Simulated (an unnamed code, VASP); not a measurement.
BaBiSb: VASP beside the unnamed code

```
Ba Sb Bi
1.0
     5.22045    0.00000    0.00000
    -2.61023    4.52105    0.00000
     0.00000    0.00000    9.60703
Ba Sb Bi
2 2 2
Direct
  0.00000 0.00000 0.00000
  0.00000 0.00000 0.50000
  0.66670 0.33330 0.25000
  0.33340 0.66670 0.75000
  0.33330 0.66670 0.25000
  0.66660 0.33330 0.75000
```

The cell was built by a generator and needn't be a form met in nature.

Alike in both runs: task single point; functional PBE; k mesh 4 × 4 × 2; no spin polarisation.

|  | VASP | unnamed code |
| --- | --- | --- |
| version | VASP 6.6.1 | unnamed code |
| potentials or method | VASP PAW PBE potentials, release 64 (Ba_sv, Sb, Bi_d) | PAW plane waves |
| plane-wave cutoff (eV) | 520 | 420 |
| occupations | fermi-dirac, width 0.1 eV | fermi-dirac |
| valence electrons in the cell | 60 | 80 |

```tsv
	VASP	unnamed code	unnamed code less VASP
gap on the k mesh at the Fermi level (eV)	none	none	-
pressure (GPa)	1.4	1.2	-0.15
largest component of the traceless stress (GPa)	1.47	1.42	-0.060
```

A gap of «none» marks a metal or a gap that the smearing closes. The two sets of potentials don't hold the same shells in valence. The unnamed code warned: «structure_snapped_to_symmetry».

Caveats: spin-orbit coupling is left out, which moves the levels of the heavy elements.
